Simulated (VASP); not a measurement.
## From one sheet to two: SnSe monolayer

What are the lattice, gap and band positions of SnSe monolayer, and what does a second sheet change?

Method: r2SCAN with rVV10; plane waves and PAW (Sn, Se), in VASP 6.6.1.

### Step 1. The starting structure

The cell holds 4 atoms: 2 Sn and 2 Se. Its edges and angles: a = 4.400 Å, b = 4.290 Å, c = 22.000 Å, α = 90.0°, β = 90.0°, γ = 90.0°. Vacuum lies along c.

### Step 2. Relaxing the monolayer

The sheet's cell relaxes in its plane with the atoms, while the vacuum is kept.

The input, INCAR:

```
SYSTEM = SnSe
PREC = Normal
ENCUT = 350
EDIFF = 1E-06
NELM = 120
ISMEAR = 0
SIGMA = 0.03
LREAL = .FALSE.
ALGO = Normal
METAGGA = R2SCAN
LUSE_VDW = .TRUE.
IVDW_NL = 2
BPARAM = 11.95
CPARAM = 0.0093
LASPH = .TRUE.
NBANDS = 16
LORBIT = 11
LWAVE = .FALSE.
LCHARG = .FALSE.
KPAR = 4
IBRION = 2
NSW = 50
ISIF = 3
EDIFFG = -0.015
POTIM = 0.4
IDIPOL = 3
LDIPOL = .TRUE.
DIPOL = 0.5 0.5 0.5
LATTICE_CONSTRAINTS = .TRUE. .TRUE. .FALSE.
```

The input, POSCAR:

```
SnSe
1.0
    4.4000000000      0.0000000000      0.0000000000
    0.0000000000      4.2900000000      0.0000000000
    0.0000000000      0.0000000000     22.0000000000
Sn Se
2 2
Direct
    0.1200000000      0.0000000000      0.5659090909
    0.6200000000      0.5000000000      0.4340909091
    0.5000000000      0.5000000000      0.5568181818
    0.0000000000      0.0000000000      0.4431818182
```

The input, KPOINTS:

```
Automatic mesh
0
Gamma
7 7 1
0 0 0
```

Potentials, in the order of the species: Sn and Se (PBE family, release 64).

Started as:

```sh
$ mpirun -np 4 vasp_std
```

The log of the run:

```text
[banner, memory and clock lines left out]
running    4 mpi-ranks, on    1 nodes
 distrk:  each k-point on    1 cores,    4 groups
 distr:  one band on    1 cores,    1 groups

 POSCAR found type information on POSCAR SnSe
 POSCAR found :  2 types and       4 ions
|                                                                             |
|               ----> ADVICE to this user running VASP <----                  |
|                                                                             |
|     You have switched on vdW-DFT.                                           |
|     This routine was written and supplied by Jiri Klimes. We recommend      |
|     that you carefully read and cite the following publications:            |
|       J. Klimes, D.R. Bowler, A. Michelides                                 |
|          J. Phys.: Cond Matt. 22 022201 (2010)                              |
|       J. Klimes, D.R. Bowler, A. Michelides                                 |
|          Phys. Rev. B. 83, 195131 (2011)                                    |
|     and references therein.                                                 |
|                                                                             |

|                                                                             |
|               ----> ADVICE to this user running VASP <----                  |
|                                                                             |
|     You enforced a specific xc type in the INCAR file but a different       |
|     [... a line on the potential file left out ...]
|     I HOPE YOU KNOW WHAT YOU ARE DOING!                                     |
|                                                                             |

 LDA part: xc-table for (None), standard interpolation
 POSCAR, INCAR and KPOINTS ok, starting setup
 FFT: planning ... GRIDC
 FFT: planning ... GRID_SOFT
 FFT: planning ... GRID
 WAVECAR not read
 entering main loop
       N       E                     dE             d eps       ncg     rms          rms(c)
Total rVV10 correction in eV:      1.0531991    38.3248268
Total rVV10 correction in eV:      1.0531991    38.3248268
Total rVV10 correction in eV:      1.0531991    38.3248268
Total rVV10 correction in eV:      1.0531991    38.3248268
DAV:   1     0.594572275526E+02    0.59457E+02   -0.48699E+03   512   0.625E+02
DAV:   2    -0.635785273016E+02   -0.12304E+03   -0.11778E+03   760   0.131E+02
DAV:   3    -0.814055490012E+02   -0.17827E+02   -0.17670E+02   656   0.606E+01
DAV:   4    -0.818702229702E+02   -0.46467E+00   -0.46306E+00   672   0.120E+01
DAV:   5    -0.818790689031E+02   -0.88459E-02   -0.88340E-02   656   0.151E+00    0.526E+00
Total rVV10 correction in eV:      1.0639208    38.3269129
Total rVV10 correction in eV:      1.0639208    38.3269129
Total rVV10 correction in eV:      1.0639208    38.3269129
Total rVV10 correction in eV:      1.0639208    38.3269129
DAV:   6    -0.783704655975E+02    0.35086E+01   -0.18998E+00   632   0.722E+00    0.369E+00
Total rVV10 correction in eV:      1.0739082    38.3284168
Total rVV10 correction in eV:      1.0739082    38.3284168
Total rVV10 correction in eV:      1.0739082    38.3284168
Total rVV10 correction in eV:      1.0739082    38.3284168
DAV:   7    -0.784134181396E+02   -0.42953E-01   -0.36273E-01   736   0.303E+00    0.129E+00
Total rVV10 correction in eV:      1.0780285    38.3289154
Total rVV10 correction in eV:      1.0780285    38.3289154
Total rVV10 correction in eV:      1.0780285    38.3289154
Total rVV10 correction in eV:      1.0780285    38.3289154
DAV:   8    -0.784185013807E+02   -0.50832E-02   -0.18551E-02   696   0.875E-01    0.348E-01
Total rVV10 correction in eV:      1.0820439    38.3291869
Total rVV10 correction in eV:      1.0820439    38.3291869
Total rVV10 correction in eV:      1.0820439    38.3291869
Total rVV10 correction in eV:      1.0820439    38.3291869
DAV:   9    -0.784201130699E+02   -0.16117E-02   -0.58913E-03   696   0.542E-01    0.196E-01
Total rVV10 correction in eV:      1.0826338    38.3289069
Total rVV10 correction in eV:      1.0826338    38.3289069
Total rVV10 correction in eV:      1.0826338    38.3289069
Total rVV10 correction in eV:      1.0826338    38.3289069
DAV:  10    -0.784208502402E+02   -0.73717E-03   -0.67867E-04   616   0.148E-01    0.578E-02
Total rVV10 correction in eV:      1.0851014    38.3282153
Total rVV10 correction in eV:      1.0851014    38.3282153
Total rVV10 correction in eV:      1.0851014    38.3282153
Total rVV10 correction in eV:      1.0851014    38.3282153
DAV:  11    -0.784228224279E+02   -0.19722E-02   -0.18574E-03   608   0.251E-01    0.532E-02
Total rVV10 correction in eV:      1.0858375    38.3276888
Total rVV10 correction in eV:      1.0858375    38.3276888
Total rVV10 correction in eV:      1.0858375    38.3276888
Total rVV10 correction in eV:      1.0858375    38.3276888
DAV:  12    -0.784233899227E+02   -0.56749E-03   -0.12284E-04   648   0.660E-02    0.216E-02
Total rVV10 correction in eV:      1.0874470    38.3263411
Total rVV10 correction in eV:      1.0874470    38.3263411
Total rVV10 correction in eV:      1.0874470    38.3263411
Total rVV10 correction in eV:      1.0874470    38.3263411
DAV:  13    -0.784248528317E+02   -0.14629E-02   -0.91137E-04   512   0.173E-01    0.966E-03
Total rVV10 correction in eV:      1.0878656    38.3257638
Total rVV10 correction in eV:      1.0878656    38.3257638
Total rVV10 correction in eV:      1.0878656    38.3257638
Total rVV10 correction in eV:      1.0878656    38.3257638
DAV:  14    -0.784252233037E+02   -0.37047E-03   -0.14075E-04   624   0.810E-02    0.954E-03
Total rVV10 correction in eV:      1.0882485    38.3251238
Total rVV10 correction in eV:      1.0882485    38.3251238
Total rVV10 correction in eV:      1.0882485    38.3251238
Total rVV10 correction in eV:      1.0882485    38.3251238
DAV:  15    -0.784254894857E+02   -0.26618E-03   -0.29245E-04   512   0.979E-02    0.437E-03
Total rVV10 correction in eV:      1.0883431    38.3249542
Total rVV10 correction in eV:      1.0883431    38.3249542
Total rVV10 correction in eV:      1.0883431    38.3249542
Total rVV10 correction in eV:      1.0883431    38.3249542
DAV:  16    -0.784255592364E+02   -0.69751E-04   -0.37900E-05   712   0.313E-02    0.158E-03
Total rVV10 correction in eV:      1.0883732    38.3248278
Total rVV10 correction in eV:      1.0883732    38.3248278
Total rVV10 correction in eV:      1.0883732    38.3248278
Total rVV10 correction in eV:      1.0883732    38.3248278
DAV:  17    -0.784256406804E+02   -0.81444E-04   -0.25306E-05   704   0.241E-02    0.856E-04
Total rVV10 correction in eV:      1.0883688    38.3248198
[...]
Total rVV10 correction in eV:      1.0883566    38.3248323
Total rVV10 correction in eV:      1.0883566    38.3248323
DAV:  21    -0.784256688966E+02   -0.16016E-05   -0.21990E-07   568   0.381E-03    0.125E-04
Total rVV10 correction in eV:      1.0883558    38.3248310
Total rVV10 correction in eV:      1.0883558    38.3248310
Total rVV10 correction in eV:      1.0883558    38.3248310
Total rVV10 correction in eV:      1.0883558    38.3248310
DAV:  22    -0.784256697112E+02   -0.81467E-06   -0.91795E-08   520   0.257E-03
Total rVV10 correction in eV:      1.0883551    38.3248277
Total rVV10 correction in eV:      1.0883551    38.3248277
Total rVV10 correction in eV:      1.0883551    38.3248277
Total rVV10 correction in eV:      1.0883551    38.3248277
Total rVV10 correction in eV:      1.0883552    38.3248286
Total rVV10 correction in eV:      1.0883552    38.3248286
Total rVV10 correction in eV:      1.0883552    38.3248286
Total rVV10 correction in eV:      1.0883552    38.3248286
   1 F= -.78425670E+02 E0= -.78425670E+02  d E =-.784257E+02
 curvature:   0.00 expect dE= 0.000E+00 dE for cont linesearch  0.000E+00
 trial: gam= 0.00000 g(F)=  0.601E-01 g(S)=  0.356E-01 ort = 0.000E+00 (trialstep = 0.100E+01)
 search vector abs. value=  0.956E-01
 bond charge predicted
       N       E                     dE             d eps       ncg     rms          rms(c)
Total rVV10 correction in eV:      1.0900995    38.3248291
Total rVV10 correction in eV:      1.0900995    38.3248291
Total rVV10 correction in eV:      1.0900995    38.3248291
Total rVV10 correction in eV:      1.0900995    38.3248291
DAV:   1    -0.784981315254E+02   -0.72463E-01   -0.22610E+00   616   0.821E+00    0.986E-01
Total rVV10 correction in eV:      1.0933410    38.3250418
Total rVV10 correction in eV:      1.0933410    38.3250418
Total rVV10 correction in eV:      1.0933410    38.3250418
Total rVV10 correction in eV:      1.0933410    38.3250418
DAV:   2    -0.784902548643E+02    0.78767E-02   -0.15131E-01   600   0.215E+00    0.523E-01
Total rVV10 correction in eV:      1.0949611    38.3250233
Total rVV10 correction in eV:      1.0949611    38.3250233
Total rVV10 correction in eV:      1.0949611    38.3250233
Total rVV10 correction in eV:      1.0949611    38.3250233
DAV:   3    -0.784870359360E+02    0.32189E-02   -0.14348E-02   720   0.621E-01    0.219E-01
Total rVV10 correction in eV:      1.0959798    38.3249464
Total rVV10 correction in eV:      1.0959798    38.3249464
Total rVV10 correction in eV:      1.0959798    38.3249464
Total rVV10 correction in eV:      1.0959798    38.3249464
DAV:   4    -0.784861495189E+02    0.88642E-03   -0.14531E-03   600   0.241E-01    0.859E-02
Total rVV10 correction in eV:      1.0966754    38.3248954
Total rVV10 correction in eV:      1.0966754    38.3248954
Total rVV10 correction in eV:      1.0966754    38.3248954
Total rVV10 correction in eV:      1.0966754    38.3248954
DAV:   5    -0.784860607680E+02    0.88751E-04   -0.54698E-04   672   0.141E-01    0.525E-02
Total rVV10 correction in eV:      1.0968872    38.3248595
Total rVV10 correction in eV:      1.0968872    38.3248595
Total rVV10 correction in eV:      1.0968872    38.3248595
Total rVV10 correction in eV:      1.0968872    38.3248595
DAV:   6    -0.784860951667E+02   -0.34399E-04   -0.55158E-05   712   0.455E-02    0.761E-03
Total rVV10 correction in eV:      1.0969506    38.3248443
Total rVV10 correction in eV:      1.0969506    38.3248443
Total rVV10 correction in eV:      1.0969506    38.3248443
Total rVV10 correction in eV:      1.0969506    38.3248443
DAV:   7    -0.784860995250E+02   -0.43583E-05   -0.65696E-06   704   0.160E-02    0.261E-03
Total rVV10 correction in eV:      1.0969500    38.3248354
Total rVV10 correction in eV:      1.0969500    38.3248354
Total rVV10 correction in eV:      1.0969500    38.3248354
Total rVV10 correction in eV:      1.0969500    38.3248354
DAV:   8    -0.784861018265E+02   -0.23015E-05   -0.11447E-06   584   0.707E-03    0.146E-03
Total rVV10 correction in eV:      1.0969492    38.3248285
Total rVV10 correction in eV:      1.0969492    38.3248285
Total rVV10 correction in eV:      1.0969492    38.3248285
Total rVV10 correction in eV:      1.0969492    38.3248285
DAV:   9    -0.784861029060E+02   -0.10795E-05   -0.62028E-07   544   0.582E-03    0.416E-04
Total rVV10 correction in eV:      1.0969450    38.3248276
Total rVV10 correction in eV:      1.0969450    38.3248276
Total rVV10 correction in eV:      1.0969450    38.3248276
Total rVV10 correction in eV:      1.0969450    38.3248276
DAV:  10    -0.784861036772E+02   -0.77119E-06   -0.23369E-07   464   0.456E-03
Total rVV10 correction in eV:      1.0969367    38.3248285
Total rVV10 correction in eV:      1.0969367    38.3248285
Total rVV10 correction in eV:      1.0969367    38.3248285
Total rVV10 correction in eV:      1.0969367    38.3248285
Total rVV10 correction in eV:      1.0969408    38.3248299
Total rVV10 correction in eV:      1.0969408    38.3248299
Total rVV10 correction in eV:      1.0969408    38.3248299
Total rVV10 correction in eV:      1.0969408    38.3248299
   2 F= -.78486104E+02 E0= -.78486104E+02  d E =-.604340E-01
[... from here on, the cycles between the ionic steps are left out ...]
   3 F= -.78491716E+02 E0= -.78491716E+02  d E =-.660464E-01
   4 F= -.78521426E+02 E0= -.78521426E+02  d E =-.297101E-01
   5 F= -.78537879E+02 E0= -.78537879E+02  d E =-.461634E-01
   6 F= -.78538149E+02 E0= -.78538149E+02  d E =-.464332E-01
   7 F= -.78541190E+02 E0= -.78541190E+02  d E =-.304025E-02
   8 F= -.78542474E+02 E0= -.78542474E+02  d E =-.432431E-02
   9 F= -.78542619E+02 E0= -.78542619E+02  d E =-.446996E-02
  10 F= -.78543018E+02 E0= -.78543018E+02  d E =-.398644E-03
  11 F= -.78543123E+02 E0= -.78543123E+02  d E =-.504095E-03
  12 F= -.78543148E+02 E0= -.78543148E+02  d E =-.528931E-03
  13 F= -.78543341E+02 E0= -.78543341E+02  d E =-.192422E-03
  14 F= -.78543845E+02 E0= -.78543845E+02  d E =-.696649E-03
  15 F= -.78544533E+02 E0= -.78544533E+02  d E =-.138483E-02
  16 F= -.78544503E+02 E0= -.78544503E+02  d E =-.135478E-02
  17 F= -.78544767E+02 E0= -.78544767E+02  d E =-.161839E-02
 curvature:  -5.91 expect dE=-0.292E-03 dE for cont linesearch -0.799E-06
 ZBRENT: interpolating
 opt :   4.6180  next Energy=   -78.544768 (dE=-0.162E-02)
 bond charge predicted
       N       E                     dE             d eps       ncg     rms          rms(c)
Total rVV10 correction in eV:      1.0791197    38.3248317
Total rVV10 correction in eV:      1.0791197    38.3248317
Total rVV10 correction in eV:      1.0791197    38.3248317
Total rVV10 correction in eV:      1.0791197    38.3248317
DAV:   1    -0.785447665156E+02    0.69185E-07   -0.80769E-04   512   0.146E-01    0.144E-02
Total rVV10 correction in eV:      1.0790793    38.3248319
Total rVV10 correction in eV:      1.0790793    38.3248319
Total rVV10 correction in eV:      1.0790793    38.3248319
Total rVV10 correction in eV:      1.0790793    38.3248319
DAV:   2    -0.785447677480E+02   -0.12324E-05   -0.34196E-05   640   0.338E-02    0.691E-03
Total rVV10 correction in eV:      1.0790580    38.3248318
Total rVV10 correction in eV:      1.0790580    38.3248318
Total rVV10 correction in eV:      1.0790580    38.3248318
Total rVV10 correction in eV:      1.0790580    38.3248318
DAV:   3    -0.785447676352E+02    0.11279E-06   -0.16134E-06   400   0.838E-03
Total rVV10 correction in eV:      1.0790227    38.3248259
Total rVV10 correction in eV:      1.0790227    38.3248259
Total rVV10 correction in eV:      1.0790227    38.3248259
Total rVV10 correction in eV:      1.0790227    38.3248259
Total rVV10 correction in eV:      1.0790379    38.3248312
Total rVV10 correction in eV:      1.0790379    38.3248312
Total rVV10 correction in eV:      1.0790379    38.3248312
Total rVV10 correction in eV:      1.0790379    38.3248312
  18 F= -.78544768E+02 E0= -.78544768E+02  d E =-.161945E-02
 curvature:  -8.15 expect dE=-0.395E-03 dE for cont linesearch -0.150E-06
 trial: gam= 0.00572 g(F)=  0.256E-04 g(S)=  0.228E-04 ort = 0.677E-05 (trialstep = 0.115E+01)
 search vector abs. value=  0.486E-04
 reached required accuracy - stopping structural energy minimisation
```

Wall time 21 min (4 MPI ranks of Intel Xeon Platinum 8259CL at 2.50GHz (Skylake/Cascade Lake), shared host); peak memory 1.6 GiB; 79 min of CPU time.

The logs omit lines about the potential files and the build; timing stands in the text.

[end of part 1 of 5]

[Lines on the potential files, build, host, timing and source positions are cut from VASP's logs without a mark.]

[Logs are printed without paths, hosts, clocks, repeated set-up lines and the standing remarks that a program may print on its own settings, such as how far it seeks lower states.]

[Hosts, paths, dates, database ids (printed as entryN), source tags and the programs' standing remarks are cut or masked in the printed files.]

[Runs that stopped without an error message from VASP are left out.]

[In band tables of VASP the shares of atoms and orbitals are scaled to a sum of 1 inside the atoms' spheres.]
